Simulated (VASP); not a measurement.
# MnSe2 (Fm-3m) in VASP: a series of runs, part 2 of 2

VASP 6.6.1.

## (4) Single point, PBEsol+U, collinear spin, ferromagnetic start

File INCAR:

```
SYSTEM = MnSe2
ALGO     = Normal         ! electronic algorithm
EDIFF    = 1E-6           ! SCF threshold, eV
ENCUT    = 500            ! plane-wave cutoff, eV
GGA      = PS             ! functional
GGA_COMPAT= .False.      
ISIF     = 2              ! what is computed and relaxed
ISMEAR   = 0              ! smearing method
ISPIN    = 2              ! spin polarisation
LASPH    = .True.         ! aspherical terms in the spheres
LCHARG   = .False.        ! write CHGCAR
LDAU     = .True.         ! DFT+U
LDAUJ    = 0.7 0        
LDAUL    = 2 -1           ! shell
LDAUPRINT= 1            
LDAUTYPE = 1            
LDAUU    = 5 0            ! U, eV
LMAXMIX  = 4              ! l up to which the mixer works
LORBIT   = 11             ! projections on sites
LREAL    = .False.        ! projectors in reciprocal space
LWAVE    = .False.        ! write WAVECAR
MAGMOM   = 0.75 0 0       ! initial moments
NBANDS   = 24             ! bands
NELM     = 200            ! most SCF steps
NUPDOWN  = 0.75           ! fixed moment
PREC     = Accurate       ! precision mode
SIGMA    = 0.05           ! smearing width, eV
```

File KPOINTS:

```
k-points
0
Gamma
  6 6 6
  0 0 0
```

File POSCAR:

```
MnSe2
1.0
    0.0000000000      3.0079352200      3.0079352200
    3.0079352200      0.0000000000      3.0079352200
    3.0079352200      3.0079352200      0.0000000000
Mn Se
1 2
Direct
    0.0000000000      0.0000000000      0.0000000000
    0.2500000000      0.2500000000      0.2500000000
    0.7500000000      0.7500000000      0.7500000000
```

Potentials or basis: VASP PAW PBE potentials, release 64 (Mn_pv, Se).

Started as:

```
$ cat potpaw_PBE.64/Mn_pv/POTCAR potpaw_PBE.64/Se/POTCAR > POTCAR
$ mpirun -np 1 vasp_std > vasp.out
```

OUTCAR:

```text
SYSTEM = MnSe2
   EDIFF = 1E-6
   ENCUT = 500
   GGA = PS
   ISIF = 2
   ISMEAR = 0
   ISPIN = 2
   LASPH = .True.
   LORBIT = 11
   LREAL = .False.
   NELM = 200
   NUPDOWN = 0.75
   PREC = Accurate

 ion  position               nearest neighbor table
   1  0.000  0.000  0.000-   3 2.60   3 2.60   3 2.60   2 2.60   3 2.60   2 2.60   2 2.60   2 2.60

   2  0.250  0.250  0.250-   1 2.60   1 2.60   1 2.60   1 2.60
   3  0.750  0.750  0.750-   1 2.60   1 2.60   1 2.60   1 2.60

  LATTYP: Found a face centered cubic cell.
 ALAT       =     6.0158704400

  Lattice vectors:

 A1 = (   0.0000000000,   3.0079352200,   3.0079352200)
 A2 = (   3.0079352200,   0.0000000000,   3.0079352200)
 A3 = (   3.0079352200,   3.0079352200,   0.0000000000)

Analysis of symmetry for initial positions (statically):
=====================================================================
 Subroutine PRICEL returns:
 Original cell was already a primitive cell.

 Routine SETGRP: Setting up the symmetry group for a
 face centered cubic supercell.

 Subroutine GETGRP returns: Found 48 space group operations
 (whereof 48 operations were pure point group operations)
 out of a pool of 48 trial point group operations.

The static configuration has the point symmetry O_h .

Analysis of symmetry for dynamics (positions and initial velocities):
=====================================================================
 Subroutine PRICEL returns:
 Original cell was already a primitive cell.

 Routine SETGRP: Setting up the symmetry group for a
 face centered cubic supercell.

 Subroutine GETGRP returns: Found 48 space group operations
 (whereof 48 operations were pure point group operations)
 out of a pool of 48 trial point group operations.

The dynamic configuration has the point symmetry O_h .

Analysis of structural, dynamic, and magnetic symmetry:
=====================================================================
 Subroutine PRICEL returns:
 Original cell was already a primitive cell.

 Routine SETGRP: Setting up the symmetry group for a
 face centered cubic supercell.

 Subroutine GETGRP returns: Found 48 space group operations
 (whereof 48 operations were pure point group operations)
 out of a pool of 48 trial point group operations.

The overall configuration has the point symmetry O_h .

 Subroutine INISYM returns: Found 48 space group operations
 (whereof 48 operations are pure point group operations),
 and found     1 'primitive' translations

----------------------------------------------------------------------------------------

                                     Primitive cell

  volume of cell :      54.4296

[... 118 lines left out ...]
  energy-cutoff  :      500.00
  volume of cell :       54.43
 maximum number of plane-waves:      1411
   NGX = 15   NGY = 15   NGZ = 15

atom =   1  type =  1  l = 2

 onsite density matrix

spin component  1

  0.2222 -0.0000  0.0000  0.0000 -0.0000
 -0.0000  0.2222  0.0000 -0.0000 -0.0000
  0.0000  0.0000  0.9055  0.0000  0.0000
  0.0000 -0.0000  0.0000  0.2222 -0.0000
 -0.0000 -0.0000  0.0000 -0.0000  0.9055

spin component  2

  0.8517  0.0000  0.0000 -0.0000 -0.0000
  0.0000  0.8517  0.0000 -0.0000 -0.0000
  0.0000  0.0000  0.0379  0.0000  0.0000
 -0.0000 -0.0000  0.0000  0.8517 -0.0000
 -0.0000 -0.0000  0.0000 -0.0000  0.0379

 occupancies and eigenvectors

  o =  0.0379  v =  0.0000  0.0000  0.0000  0.0000  0.0000  0.0000 -0.0000 -0.7462 -0.0000  0.6657      0.0000  0.0000  0.0000  0.0000  0.0000  0.0000  0.0000  0.0000  0.0000  0.0000
  o =  0.0379  v =  0.0000  0.0000  0.0000  0.0000  0.0000  0.0000  0.0000  0.6657  0.0000  0.7462      0.0000  0.0000  0.0000  0.0000  0.0000  0.0000  0.0000  0.0000  0.0000  0.0000
  o =  0.2222  v =  1.0000  0.0000  0.0000  0.0000  0.0000  0.0000  0.0000  0.0000  0.0000  0.0000      0.0000  0.0000  0.0000  0.0000  0.0000  0.0000  0.0000  0.0000  0.0000  0.0000
  o =  0.2222  v =  0.0000  0.6773  0.0000  0.7357  0.0000  0.0000  0.0000  0.0000  0.0000  0.0000      0.0000  0.0000  0.0000  0.0000  0.0000  0.0000  0.0000  0.0000  0.0000  0.0000
  o =  0.2222  v =  0.0000  0.7357  0.0000 -0.6773  0.0000  0.0000  0.0000  0.0000  0.0000  0.0000      0.0000  0.0000  0.0000  0.0000  0.0000  0.0000  0.0000  0.0000  0.0000  0.0000
  o =  0.8517  v =  0.0000  0.0000  0.0000  0.0000  0.0000  0.0000  0.9683 -0.0000  0.2498 -0.0000      0.0000  0.0000  0.0000  0.0000  0.0000  0.0000  0.0000  0.0000  0.0000  0.0000
  o =  0.8517  v =  0.0000  0.0000  0.0000  0.0000  0.0000  0.0000 -0.2498  0.0000  0.9683 -0.0000      0.0000  0.0000  0.0000  0.0000  0.0000  0.0000  0.0000  0.0000  0.0000  0.0000
  o =  0.8517  v =  0.0000  0.0000  0.0000  0.0000  0.0000  1.0000  0.0000  0.0000  0.0000  0.0000      0.0000  0.0000  0.0000  0.0000  0.0000  0.0000  0.0000  0.0000  0.0000  0.0000
  o =  0.9055  v =  0.0000 -0.0000  0.9821 -0.0000 -0.1883  0.0000  0.0000  0.0000  0.0000  0.0000      0.0000  0.0000  0.0000  0.0000  0.0000  0.0000  0.0000  0.0000  0.0000  0.0000
  o =  0.9055  v =  0.0000 -0.0000  0.1883 -0.0000  0.9821  0.0000  0.0000  0.0000  0.0000  0.0000      0.0000  0.0000  0.0000  0.0000  0.0000  0.0000  0.0000  0.0000  0.0000  0.0000

 number of electron      24.9999990 magnetization       0.7500010

 Free energy of the ion-electron system (eV)
  ---------------------------------------------------
  ext. energy  EPLUGINS =         0.00000000
  ---------------------------------------------------
  free energy    TOTEN  =       -13.94121843 eV

  energy without entropy =      -13.93863737  energy(sigma->0) =      -13.93992790

 E-fermi :   6.3111     XC(G=0): -10.9658

 val. band max:        6.9357528525   @ k =   0.5000   0.3333   0.0000
 cond. band min:       6.3628119357   @ k =   0.0000   0.0000   0.0000
 fundamental gap:     -0.5729409168
 Fermi energy:         6.9357528633

 spin component 1

 k-point     1 :       0.0000    0.0000    0.0000
  band No.  band energies     occupation
      1     -41.4885      1.00000
      2     -41.4885      1.00000
      3     -41.4884      1.00000
      4      -9.5929      1.00000
      5      -4.7406      1.00000
      6       1.4765      1.00000
[... 421 lines left out ...]
     23      18.3021      0.00000
     24      19.4596      0.00000
 Fermi energy:         6.3111494257

 spin component 2

 k-point     1 :       0.0000    0.0000    0.0000
  band No.  band energies     occupation
      1     -41.6857      1.00000
      2     -41.6857      1.00000
      3     -41.6856      1.00000
      4      -9.2694      1.00000
      5      -4.3655      1.00000
      6       0.5762      1.00000
[... 421 lines left out ...]
     23      18.7879      0.00000
     24      19.2596      0.00000

------------------------ aborting loop because EDIFF is reached ----------------------------------------

  FORCE on cell =-STRESS in cart. coord.  units (eV):
  Direction    XX          YY          ZZ          XY          YZ          ZX
  --------------------------------------------------------------------------------------
  -------------------------------------------------------------------------------------
  Total        2.9305917      2.9305917      2.9305917      0.0000000      0.0000000     -0.0000000
  in kB       86.2641728     86.2641728     86.2641728      0.0000000      0.0000000     -0.0000000
  external PRESSURE =      86.2641728 kB  Pullay stress =       0.0000000 kB

 VOLUME and BASIS-vectors are now :
 -----------------------------------------------------------------------------
  energy-cutoff  :      500.00
  volume of cell :       54.43
      direct lattice vectors                 reciprocal lattice vectors
     0.000000000  3.007935220  3.007935220    -0.166226984  0.166226984  0.166226984
     3.007935220  0.000000000  3.007935220     0.166226984 -0.166226984  0.166226984
     3.007935220  3.007935220  0.000000000     0.166226984  0.166226984 -0.166226984

 POSITION                                       TOTAL-FORCE (eV/Angst)
 -----------------------------------------------------------------------------------
      0.00000      0.00000      0.00000        -0.000000      0.000000     -0.000000
      1.50397      1.50397      1.50397         0.000000     -0.000000      0.000000
      4.51190      4.51190      4.51190         0.000000     -0.000000     -0.000000
 -----------------------------------------------------------------------------------
    total drift:                                0.000000     -0.000000      0.000000

  FREE ENERGIE OF THE ION-ELECTRON SYSTEM (eV)
  ---------------------------------------------------
  free  energy   TOTEN  =       -13.9412184322 eV

  energy  without entropy=      -13.9386373684  energy(sigma->0) =      -13.93992790

 total charge

# of ion       s       p       d       tot
------------------------------------------
    1        0.252   6.244   5.083  11.578
    2        1.512   2.254   0.058   3.824
    3        1.512   2.254   0.058   3.824
--------------------------------------------------
tot          3.275  10.752   5.200  19.227

 magnetization (x)

# of ion       s       p       d       tot
------------------------------------------
    1        0.008   0.017  -0.156  -0.131
    2       -0.001   0.291   0.001   0.291
    3       -0.001   0.291   0.001   0.291
--------------------------------------------------
tot          0.006   0.599  -0.154   0.451
```

It took 47 s on 1 thread of Intel Xeon 8481C, shared host; peak memory 0.22 GiB.

Results:

```
Free energy                                           : -13.9412 eV
Pressure                                              : 8.6 GPa
Net moment                                            : 0.75 μB per cell
Site moments                                          : Mn -0.13; Se +0.29 μB
Valence electrons inside the program's atomic spheres : Mn 11.58; Se 3.82
```

Eigenvalues of the final occupation matrices:
```csv
site,spin,trace,eigenvalues
site 1 d,1,2.48,0.22 0.22 0.22 0.91 0.91
site 1 d,2,2.63,0.04 0.04 0.85 0.85 0.85
```

Caveat: the cell stands under pressure; the PAW data sets were made with another functional, which shifts forces and pressure a little; the total moment is fixed, so each spin has its own Fermi level and the state may be an excited one; a cell with one magnetic atom can't hold antiferromagnetic order, which such compounds often take. The state reached can hang on the start; a lower one may exist.

## (5) Overview

```csv
spin,fixed moment (μB),gap on the mesh (eV),pressure (GPa),moment (μB)
"collinear, ferromagnetic start",-,none,15.1,3.69
collinear,-,none,15.1,3.69
"collinear, ferromagnetic start",0.75,-,8.6,0.75
```

Alike in all rows: task single point; level PBEsol+U; potentials or basis VASP PAW PBE potentials, release 64 (Mn_pv, Se); Mn d U = 5.0 eV, J = 0.7 eV; cell as given; k mesh 6 × 6 × 6; cutoff (eV) 500; smearing gaussian 0.05 eV.

Caveats: the cell stands under pressure; the PAW data sets were made with another functional, which shifts forces and pressure a little; a cell with one magnetic atom can't hold antiferromagnetic order, which such compounds often take; the total moment is fixed, so each spin has its own Fermi level and the state may be an excited one (at least some runs).

Total energies depend on the potentials used, so only differences within one code and one set of settings carry meaning.

The gap in the log of VASP goes by the Fermi energy; the results here count the filled bands.